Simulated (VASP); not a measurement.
# BiWS3 (Pm-3m) in VASP: single point with LDA

Aim: the single point of BiWS3 with LDA.

All numbers are computed with VASP 6.6.1; they aren't measurements. Logs are shortened: lines on timing, memory, paths and dates and some standing lists are left out, and cuts for length are marked.

## 1. The structure

The structure is cubic, space group Pm-3m (No. 221). Conventional cell: a = 4.644 Å, b = 4.644 Å, c = 4.644 Å, α = 90.00°, β = 90.00°, γ = 90.00°. Around Bi (site symmetry m-3m) lie 12 S at 3.28 Å. W (site symmetry m-3m) is surrounded by 6 S at 2.32 Å. S (site symmetry 4/mmm) is surrounded by 2 W at 2.32 Å.

The cell was built by a generator and needn't be a form met in nature.

## 2. Single point, LDA

Input file INCAR:

```
ALGO = Normal
EDIFF = 1E-7
ENCUT = 520
ISIF = 2
ISMEAR = 0
LASPH = T
LCHARG = F
LREAL = F
LWAVE = F
NBANDS = 32
NELM = 100
PREC = Accurate
SIGMA = 0.08
```

Input file KPOINTS:

```
k-points
0
Gamma
  6 6 6
```

Input file POSCAR:

```
BiWS3
1.0
    0.0000000000     -4.6438603200      0.0000000000
    0.0000000000      0.0000000000      4.6438603200
   -4.6438603200      0.0000000000      0.0000000000
Bi W S
1 1 3
Direct
    0.0000000000      0.0000000000      0.0000000000
    0.5000000000      0.5000000000      0.5000000000
    0.5000000000      0.5000000000      0.0000000000
    0.5000000000      0.0000000000      0.5000000000
    0.0000000000      0.5000000000      0.5000000000
```

Potentials or basis: VASP PAW LDA potentials, release 64 (Bi_d, W_sv, S).

Launch:

```sh
$ cat potpaw_LDA.64/Bi_d/POTCAR potpaw_LDA.64/W_sv/POTCAR potpaw_LDA.64/S/POTCAR > POTCAR
$ mpirun -np 1 vasp_std > vasp.out
```

OUTCAR:

```text
EDIFF = 1E-7
   ENCUT = 520
   ISIF = 2
   ISMEAR = 0
   LASPH = T
   LREAL = F
   NELM = 100
   PREC = Accurate

 ion  position               nearest neighbor table
   1  0.000  0.000  0.000-   3 3.28   4 3.28   5 3.28   4 3.28   5 3.28   3 3.28   5 3.28   5 3.28
                             3 3.28   4 3.28   4 3.28   3 3.28
   2  0.500  0.500  0.500-   3 2.32   4 2.32   5 2.32   3 2.32   4 2.32   5 2.32
   3  0.500  0.500  0.000-   2 2.32   2 2.32   1 3.28   1 3.28   1 3.28   1 3.28
   4  0.500  0.000  0.500-   2 2.32   2 2.32   1 3.28   1 3.28   1 3.28   1 3.28
   5  0.000  0.500  0.500-   2 2.32   2 2.32   1 3.28   1 3.28   1 3.28   1 3.28

  LATTYP: Found a simple cubic cell.
 ALAT       =     4.6438603200

  Lattice vectors:

 A1 = (   0.0000000000,  -4.6438603200,   0.0000000000)
 A2 = (   0.0000000000,   0.0000000000,   4.6438603200)
 A3 = (  -4.6438603200,   0.0000000000,   0.0000000000)

Analysis of symmetry for initial positions (statically):
=====================================================================
 Subroutine PRICEL returns:
 Original cell was already a primitive cell.

 Routine SETGRP: Setting up the symmetry group for a
 simple cubic supercell.

 Subroutine GETGRP returns: Found 48 space group operations
 (whereof 48 operations were pure point group operations)
 out of a pool of 48 trial point group operations.

The static configuration has the point symmetry O_h .

Analysis of symmetry for dynamics (positions and initial velocities):
=====================================================================
 Subroutine PRICEL returns:
 Original cell was already a primitive cell.

 Routine SETGRP: Setting up the symmetry group for a
 simple cubic supercell.

 Subroutine GETGRP returns: Found 48 space group operations
 (whereof 48 operations were pure point group operations)
 out of a pool of 48 trial point group operations.

The dynamic configuration has the point symmetry O_h .

 Subroutine INISYM returns: Found 48 space group operations
 (whereof 48 operations are pure point group operations),
 and found     1 'primitive' translations

----------------------------------------------------------------------------------------

                                     Primitive cell

  volume of cell :     100.1469

  direct lattice vectors                    reciprocal lattice vectors
     0.000000000 -4.643860320  0.000000000     0.000000000 -0.215338088  0.000000000
     0.000000000  0.000000000  4.643860320     0.000000000  0.000000000  0.215338088
    -4.643860320  0.000000000  0.000000000    -0.215338088  0.000000000  0.000000000

  length of vectors
     4.643860320  4.643860320  4.643860320     0.215338088  0.215338088  0.215338088

  position of ions in fractional coordinates (direct lattice)
     0.000000000  0.000000000  0.000000000
     0.500000000  0.500000000  0.500000000
     0.500000000  0.500000000  0.000000000
     0.500000000  0.000000000  0.500000000
     0.000000000  0.500000000  0.500000000

  ion indices of the primitive-cell ions
   primitive index   ion index
                 1           1
                 2           2
                 3           3
                 4           4
                 5           5

----------------------------------------------------------------------------------------

 KPOINTS: k-points

Automatic generation of k-mesh.
 Grid dimensions read from file:
 generate k-points for:    6    6    6

 Generating k-lattice:

  Cartesian coordinates                     Fractional coordinates (reciprocal lattice)
     0.000000000 -0.035889681  0.000000000     0.166666667  0.000000000  0.000000000
     0.000000000  0.000000000  0.035889681     0.000000000  0.166666667  0.000000000
    -0.035889681  0.000000000  0.000000000     0.000000000  0.000000000  0.166666667

  Length of vectors
     0.035889681  0.035889681  0.035889681

  Shift w.r.t. Gamma in fractional coordinates (k-lattice)
     0.000000000  0.000000000  0.000000000

 Subroutine IBZKPT returns following result:
 ===========================================

 Found     20 irreducible k-points:

 Following reciprocal coordinates:
            Coordinates               Weight
  0.000000  0.000000  0.000000      1.000000
  0.166667  0.000000  0.000000      6.000000
  0.333333  0.000000  0.000000      6.000000
  0.500000  0.000000  0.000000      3.000000
  0.166667  0.166667  0.000000     12.000000
  0.333333  0.166667  0.000000     24.000000
[... 12 lines left out ...]
  0.500000  0.500000  0.333333      6.000000
  0.500000  0.500000  0.500000      1.000000
   k-points           NKPTS =     20   k-points in BZ     NKDIM =     20   number of bands    NBANDS=     32
   number of dos      NEDOS =    301   number of ions     NIONS =      5
   total plane-waves  NPLWV =  46656
   dimension x,y,z NGX =    36 NGY =   36 NGZ =   36
   dimension x,y,z NGXF=    72 NGYF=   72 NGZF=   72
   ions per type =               1   1   3
   NGX,Y,Z   is equivalent  to a cutoff of  12.89, 12.89, 12.89 a.u.
   NGXF,Y,Z  is equivalent  to a cutoff of  25.78, 25.78, 25.78 a.u.
 SYSTEM =  unknown system
   PREC   = accura    normal or accurate (medium, high low for compatibility)
   ISTART =      0    job   : 0-new  1-cont  2-samecut
   ICHARG =      2    charge: 1-file 2-atom 10-const
   ISPIN  =      1    spin polarized calculation?
   LNONCOLLINEAR =      F non collinear calculations
   LSORBIT =      F    spin-orbit coupling
   LASPH  =      T    aspherical Exc in radial PAW
   ENCUT  =  520.0 eV  38.22 Ry    6.18 a.u.   8.63  8.63  8.63*2*pi/ulx,y,z
   NELM   =    100;   NELMIN=  2; NELMDL= -5     # of ELM steps
   EDIFF  = 0.1E-06   stopping-criterion for ELM
   LREAL  =      F    real-space projection
   EDIFFG = 0.1E-05   stopping-criterion for IOM
   NSW    =      0    number of steps for IOM
   IBRION =     -1    ionic relax: 0-MD 1-quasi-New 2-CG
   NFREE  =      0    steps in history (QN), initial steepest desc. (CG)
   ISIF   =      2    stress and relaxation
   ISYM   =      2    0-nonsym 1-usesym 2-fastsym
   POTIM  = 0.5000    time-step for ionic-motion
   TEBEG  =    0.0;   TEEND  =   0.0 temperature during run
   PSTRESS=    0.0 pullay stress
   NELECT =      47.0000    total number of electrons
   NUPDOWN=      -1.0000    fix difference up-down
   EMIN   =  10.00;   EMAX   =-10.00  energy-range for DOS
   EFERMI =   0.00;   METHOD = LEGACY
   ISMEAR =     0;   SIGMA  =   0.08  broadening in eV -4-tet -1-fermi 0-gaus
   EFERMI_NEDOS =   21; number of points for ismear=-14 and -15
   IALGO  =     38    algorithm
   IMIX   =      4    mixing-type and parameters
     AMIX     =   0.40;   BMIX     =  1.00
     AMIX_MAG =   1.60;   BMIX_MAG =  1.00
  volume/ion in A,a.u.               =      20.03       135.16
  Fermi-wavevector in a.u.,A,eV,Ry     =   1.272218  2.404144 22.021565  1.618539
  Thomas-Fermi vector in A             =   2.405109
   LORBIT       =      0    0 simple, 1 ext, 2 COOP (PROOUT), +10 PAW based schemes
   GGA     = CA    functional components
   LHFCALC =     F    Hartree Fock is set to
   AEXX    =    0.0000 exact exchange contribution
   IVDW    =     0    specifies the selected vdW correction
   LEPSILON=     F    determine dielectric tensor
   LRPA    =     F    only Hartree local field effects (RPA)
 non-spin polarized calculation
 Gauss-broadening in eV      SIGMA  =   0.08
  energy-cutoff  :      520.00
  volume of cell :      100.15
 maximum number of plane-waves:      2730
 NGX is ok and might be reduce to    36
   NGX = 17   NGY = 17   NGZ = 17

 number of electron      46.9999987 magnetization

 Free energy of the ion-electron system (eV)
  ---------------------------------------------------
  ext. energy  EPLUGINS =         0.00000000
  ---------------------------------------------------
  free energy    TOTEN  =       -32.83193518 eV

  energy without entropy =      -32.81378314  energy(sigma->0) =      -32.82285916

 E-fermi :   7.5589     XC(G=0): -11.0628

 val. band max:        7.5360935204   @ k =   0.3333   0.3333   0.1667
 cond. band min:       7.6091541748   @ k =   0.3333   0.1667   0.1667
 fundamental gap:      0.0730606544
 Fermi energy:         7.5589484930

 k-point     1 :       0.0000    0.0000    0.0000
  band No.  band energies     occupation
      1     -66.9611      2.00000
      2     -31.5019      2.00000
      3     -31.5019      2.00000
      4     -31.5019      2.00000
      5     -15.7581      2.00000
      6     -15.7581      2.00000
[... 24 lines left out ...]
     31      11.5852      0.00000
     32      12.0264      0.00000

 k-point     2 :       0.1667    0.0000    0.0000
  band No.  band energies     occupation
      1     -66.9611      2.00000
      2     -31.5042      2.00000
      3     -31.5019      2.00000
      4     -31.5019      2.00000
      5     -15.7578      2.00000
      6     -15.7563      2.00000
[... 24 lines left out ...]
     31      12.1660      0.00000
     32      12.5621      0.00000

 k-point     3 :       0.3333    0.0000    0.0000
  band No.  band energies     occupation
      1     -66.9610      2.00000
      2     -31.5086      2.00000
      3     -31.5018      2.00000
      4     -31.5018      2.00000
      5     -15.7573      2.00000
      6     -15.7532      2.00000
[... 24 lines left out ...]
     31      13.4868      0.00000
     32      13.8871      0.00000

 k-point     4 :       0.5000    0.0000    0.0000
  band No.  band energies     occupation
      1     -66.9610      2.00000
      2     -31.5108      2.00000
      3     -31.5017      2.00000
      4     -31.5017      2.00000
      5     -15.7571      2.00000
      6     -15.7538      2.00000
[... 514 lines left out ...]
     31      14.5146      0.00000
     32      14.5574      0.00000

 k-point    19 :       0.5000    0.5000    0.3333
  band No.  band energies     occupation
      1     -66.9609      2.00000
      2     -31.5105      2.00000
      3     -31.5105      2.00000
      4     -31.5082      2.00000
      5     -15.7575      2.00000
      6     -15.7564      2.00000
[... 24 lines left out ...]
     31      13.8161      0.00000
     32      14.3946      0.00000

 k-point    20 :       0.5000    0.5000    0.5000
  band No.  band energies     occupation
      1     -66.9608      2.00000
      2     -31.5104      2.00000
      3     -31.5104      2.00000
      4     -31.5104      2.00000
      5     -15.7573      2.00000
      6     -15.7573      2.00000
[... 24 lines left out ...]
     31      13.1574      0.00000
     32      15.3146      0.00000

------------------------ aborting loop because EDIFF is reached ----------------------------------------

  FORCE on cell =-STRESS in cart. coord.  units (eV):
  Direction    XX          YY          ZZ          XY          YZ          ZX
  --------------------------------------------------------------------------------------
  -------------------------------------------------------------------------------------
  Total        0.0590310      0.0590310      0.0590310     -0.0000000     -0.0000000     -0.0000000
  in kB        0.9443939      0.9443939      0.9443939     -0.0000000     -0.0000000     -0.0000000
  external PRESSURE =       0.9443939 kB  Pullay stress =       0.0000000 kB

 VOLUME and BASIS-vectors are now :
 -----------------------------------------------------------------------------
  energy-cutoff  :      520.00
  volume of cell :      100.15
      direct lattice vectors                 reciprocal lattice vectors
     0.000000000 -4.643860320  0.000000000     0.000000000 -0.215338088  0.000000000
     0.000000000  0.000000000  4.643860320     0.000000000  0.000000000  0.215338088
    -4.643860320  0.000000000  0.000000000    -0.215338088  0.000000000  0.000000000

 POSITION                                       TOTAL-FORCE (eV/Angst)
 -----------------------------------------------------------------------------------
      0.00000      0.00000      0.00000         0.000000      0.000000      0.000000
     -2.32193     -2.32193      2.32193         0.000000      0.000000      0.000000
      0.00000     -2.32193      2.32193         0.000000      0.000000      0.000000
     -2.32193     -2.32193      0.00000         0.000000      0.000000      0.000000
     -2.32193      0.00000      2.32193         0.000000      0.000000      0.000000
 -----------------------------------------------------------------------------------
    total drift:                               -0.000000     -0.000000      0.000000

  FREE ENERGIE OF THE ION-ELECTRON SYSTEM (eV)
  ---------------------------------------------------
  free  energy   TOTEN  =       -32.8319351817 eV

  energy  without entropy=      -32.8137831405  energy(sigma->0) =      -32.82285916
```

It took 55 s on 1 thread of Intel Xeon Platinum 8259CL at 2.50GHz (Skylake/Cascade Lake), shared host; peak memory 0.21 GiB.

What came out:

* Free energy: -32.8319 eV
* Pressure: 0.1 GPa
* Band gap on the k mesh: none (metal or under the smearing width)

Levels at points of the mesh, in eV from the Fermi level:
```
           k point  band 21  band 22  band 23  band 24  band 25  band 26
(0.00, 0.00, 0.00)    -1.99    -1.99    -1.79    -1.79    -1.79     0.79
(0.50, 0.00, 0.00)    -1.94    -1.61    -1.61    -0.86     0.45     0.45
(0.50, 0.50, 0.00)    -3.57    -0.65    -0.61     1.40     1.40     1.58
(0.50, 0.50, 0.50)    -0.61    -0.61     0.32     0.32     0.32     4.08
```

Caveat: spin-orbit coupling is left out, which moves the levels of the heavy elements.
